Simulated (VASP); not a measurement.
Computed with PBE GGA, VASP's PBE PAW potentials (set 64) (plane waves; VASP).

A VASP calculation is set up with these files.

### INCAR
```
ALGO=Normal
EDIFF=1E-6
ENCUT=400
GGA=PE
ISMEAR=1
LASPH=.TRUE.
LCHARG=.FALSE.
LMAXMIX=4
LORBIT=11
LREAL=Auto
LVHAR=.TRUE.
LWAVE=.FALSE.
NELM=100
NELMIN=4
PREC=Normal
SIGMA=0.1
SYMPREC=1E-4
SYSTEM=Ag, (111) planes slid
```

### POSCAR
```
Ag, (111) planes slid
1
    2.8920670000     0.0000000000     0.0000000000
   -1.4460330000     2.5046030000     0.0000000000
   -0.7230170000    -0.4174340000    21.2522630000
Ag
9
Direct
  0.0000330000   0.0000170000   0.0001000000
  0.7037370000   0.3518690000   0.1112110000
  0.4074410000   0.7037200000   0.2223220000
  0.1111440000   0.0555720000   0.3334330000
  0.8148480000   0.4074240000   0.4445440000
  0.5185520000   0.7592760000   0.5556560000
  0.2222560000   0.1111280000   0.6667670000
  0.9259590000   0.4629800000   0.7778780000
  0.6296630000   0.8148310000   0.8889890000
```

**KPOINTS**
```
Automatic
0
G
  14 14 2
0 0 0
```

POTCAR, in this order: Ag (PBE.64 set). Program: vasp_std. Read from the step before: WAVECAR.

Output of the run:

**OSZICAR**
```
       N       E                     dE             d eps       ncg     rms          rms(c)
DAV:   1    -0.241077354484E+02   -0.24108E+02   -0.32509E-04 16076   0.208E-01    0.262E-02
DAV:   2    -0.241079864979E+02   -0.25105E-03   -0.34823E-03 18100   0.686E-01    0.662E-02
DAV:   3    -0.241076817344E+02    0.30476E-03   -0.17266E-03 18270   0.483E-01    0.228E-03
DAV:   4    -0.241076821451E+02   -0.41064E-06   -0.40354E-06 12244   0.944E-03
   1 F= -.24107682E+02 E0= -.24107628E+02  d E =-.162944E-03
```

**OUTCAR**
```
------------------------ aborting loop because EDIFF is reached ----------------------------------------
  FORCE on cell =-STRESS in cart. coord.  units (eV):
  Direction    XX          YY          ZZ          XY          YZ          ZX
  --------------------------------------------------------------------------------------
  Total        4.1042919      3.6887592      5.9898991      0.3598611      0.6315054      1.0938038
  in kB       42.7165719     38.3917988     62.3415592      3.7453559      6.5725704     11.3840708
  external PRESSURE =      47.8166433 kB  Pullay stress =       0.0000000 kB
  volume of cell :      153.94
      direct lattice vectors                 reciprocal lattice vectors
     2.892067000  0.000000000  0.000000000     0.345773455  0.199632368  0.015684608
    -1.446033000  2.504603000  0.000000000     0.000000000  0.399264874  0.007842305
    -0.723017000 -0.417434000 21.252263000     0.000000000  0.000000000  0.047053813
 POSITION                                       TOTAL-FORCE (eV/Angst)
 -----------------------------------------------------------------------------------
     -0.00000      0.00000      0.00213         0.544949      0.314626      1.148628
      1.44603      0.83487      2.36349        -0.001124     -0.000649      0.022714
      0.00000      1.66973      4.72485         0.000464      0.000268     -0.000734
     -0.00000     -0.00000      7.08621         0.003738      0.002158     -0.002647
      1.44603      0.83487      9.44757         0.000000     -0.000000      0.000000
      0.00000      1.66974     11.80895        -0.003738     -0.002158      0.002647
      0.00000      0.00000     14.17031        -0.000464     -0.000268      0.000734
      1.44603      0.83487     16.53167         0.001124      0.000649     -0.022714
      0.00000      1.66973     18.89303        -0.544949     -0.314626     -1.148628
 -----------------------------------------------------------------------------------
    total drift:                                0.000485     -0.000308      0.001781
  FREE ENERGIE OF THE ION-ELECTRON SYSTEM (eV)
  ---------------------------------------------------
  free  energy   TOTEN  =       -24.1076821451 eV

  energy  without entropy=      -24.1075192008  energy(sigma->0) =      -24.10762783

 total charge

# of ion       s       p       d       tot
------------------------------------------
    1        0.432   0.306   9.170   9.907
    2        0.422   0.297   9.158   9.877
    3        0.421   0.297   9.158   9.876
    4        0.421   0.297   9.158   9.876
    5        0.421   0.297   9.158   9.876
    6        0.421   0.297   9.158   9.876
    7        0.421   0.297   9.158   9.876
    8        0.422   0.297   9.158   9.877
    9        0.432   0.306   9.170   9.907
--------------------------------------------------
tot          3.810   2.691  82.449  88.950
```
(Selected blocks of OUTCAR.)

File OUTCAR:
```
 val. band max:        8.3931109813   @ k =  -0.2143   0.3571   0.0000

 cond. band min:       8.4036305154   @ k =   0.1429   0.2143   0.0000


 Fermi energy:         8.3982661696

 k-point     1 :       0.0000    0.0000    0.0000
  band No.  band energies     occupation
      1       0.6438      2.00000
      2       1.0161      2.00000
      3       1.0286      2.00000
      4       1.8563      2.00000
      5       1.8706      2.00000
      6       2.0184      2.00000
      7       2.0687      2.00000
      8       2.0882      2.00000
      9       2.2062      2.00000
     10       2.9406      2.00000
     11       3.5093      2.00000
     12       3.5563      2.00000
     13       3.5794      2.00000
     14       3.5854      2.00000
     15       3.5862      2.00000
     16       3.5863      2.00000
     17       3.6013      2.00000
     18       3.6139      2.00000
     19       3.6200      2.00000
     20       3.6331      2.00000
     21       3.6575      2.00000
     22       3.6810      2.00000
     23       3.6821      2.00000
     24       3.7033      2.00000
     25       3.7187      2.00000
     26       3.7288      2.00000
     27       3.7600      2.00000
     28       3.7672      2.00000
     29       3.7821      2.00000
     30       3.8268      2.00000
     31       3.8375      2.00000
     32       3.8402      2.00000
     33       4.4153      2.00000
     34       4.5655      2.00000
     35       4.5997      2.00000
     36       4.6042      2.00000
     37       4.6075      2.00000
     38       4.6093      2.00000
     39       4.6356      2.00000
     40       4.6852      2.00000
     41       4.7313      2.00000
     42       4.8833      2.00000
     43       4.8837      2.00000
     44       4.9180      2.00000
     45       5.0263      2.00000
     46       5.1445      2.00000
     47       5.1579      2.00000
     48       5.2049      2.00000
     49       5.2541      2.00000
     50       5.3283      2.00000
     51       5.3736      2.00000
...
```

The cell is a supercell, built from Ag (fcc).
